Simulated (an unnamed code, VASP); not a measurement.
**Ni5Au: VASP beside the unnamed code**

Contents of INCAR:

```
PREC = Accurate
ENCUT = 520
EDIFF = 1E-7
ISMEAR = -1
SIGMA = 0.0187
LREAL = F
LASPH = T
NELM = 100
ALGO = Normal
ISIF = 2
LWAVE = F
LCHARG = T
GGA = PS
IVDW = 12
LELF = T
LVHAR = T
NBANDS = 40
```

File KPOINTS:

```
regular mesh
0
Gamma
  5 5 5
```

Contents of POSCAR:

```
Ni5Au
1.0
    2.3527280000      4.0750410000      0.0000000000
   -2.3527280000      4.0750410000      0.0000000000
    0.0000000000      0.0000000000      3.7391980000
Ni Au
5 1
Direct
    0.3333000000      0.3334000000      0.0000000000
    0.6666000000      0.6667000000      0.0000000000
    0.5000000000      0.5000000000      0.5000000000
    0.5000000000      0.0000000000      0.5000000000
    0.0000000000      0.5000000000      0.5000000000
    0.0000000000      0.0000000000      0.0000000000
```

Input for the unnamed code:

```yaml
crystal:
  lattice:
    - [2.352728, 4.075041, 0.0]
    - [-2.352728, 4.075041, 0.0]
    - [0.0, 0.0, 3.739198]
  atoms:
    - { symbol: Ni, position: [0.3333, 0.3334, 0.0] }
    - { symbol: Ni, position: [0.6666, 0.6667, 0.0] }
    - { symbol: Ni, position: [0.5, 0.5, 0.5] }
    - { symbol: Ni, position: [0.5, 0.0, 0.5] }
    - { symbol: Ni, position: [0.0, 0.5, 0.5] }
    - { symbol: Au, position: [0.0, 0.0, 0.0] }
  symmetry: { tolerance: 0.0003 }
kpoints:
  mp_grid: { grid: [5, 5, 5], shift: [0, 0, 0] }
magnetization:
  spin_polarized: false
scf:
  occupations: { method: fermi_dirac, width: 0.0187 }
hamiltonian:
  pseudopotentials: { kind: paw }
  xc: pbesol
  dispersion: d3bj
basis:
  ecutwfc: 420
output:
  forces: true
  stress: true
  eigenvalues: true
```

The cell was built by a generator and needn't be a form met in nature.

Alike in both runs: task single point; functional PBEsol; dispersion D3(BJ); k mesh 5 × 5 × 5; occupations fermi-dirac, width 0.0187 eV; no spin polarisation.

```csv
,VASP,unnamed code
version,VASP 6.6.1,unnamed code
potentials or method,"VASP PAW PBE potentials, release 64 (Ni, Au)",PAW plane waves
plane-wave cutoff (eV),520,420
valence electrons in the cell,61,109
```

The unnamed code gave:

| Quantity | Value |
| --- | --- |
| gap on the k mesh at the Fermi level (eV) | none |
| pressure (GPa) | -2.5 |
| largest component of the traceless stress (GPa) | 11.98 |
| dispersion energy (meV/atom) | -451.3 |

Question: Which values does VASP return?

Answer: gap on the k mesh at the Fermi level (eV): none; pressure (GPa): -2.7; largest component of the traceless stress (GPa): 11.87; dispersion energy (meV/atom): -451.2.

A gap of «none» marks a metal or a gap that the smearing closes. The functional is the same, so the differences come from potentials, cutoffs and numerics. The two sets of potentials don't hold the same shells in valence. The unnamed code warned: «structure_snapped_to_symmetry».

Caveats: the PAW data sets were made with another functional, which shifts forces and pressure a little (VASP); pairwise dispersion overbinds metals, which lowers pressure and volume. Spin polarisation is off, so any magnetic state and its effect on volume and gap are missing. Spin-orbit coupling is left out, which matters for the levels of Au.

How long it took:

|  | VASP | unnamed code |
| --- | --- | --- |
| wall time | not given | 5.5 s |
| run on | 1 core | 1 thread |
| processor | Intel Xeon 6975P-C (Granite Rapids) | Intel Xeon Platinum 8375C (Ice Lake) |
| launch command | `mpirun -np 1 vasp_std > vasp.out` | `dft run input.yaml --threads 1 --pin off --max-ram 2560MiB --backend cpu --events-out ev --progress --plain --runs-dir out` |

Each time is that of a single run on a host shared with other jobs, which can slow it. A run may also have computed things that aren't shown. The unnamed code was a development build. These times show the scale of the cost.
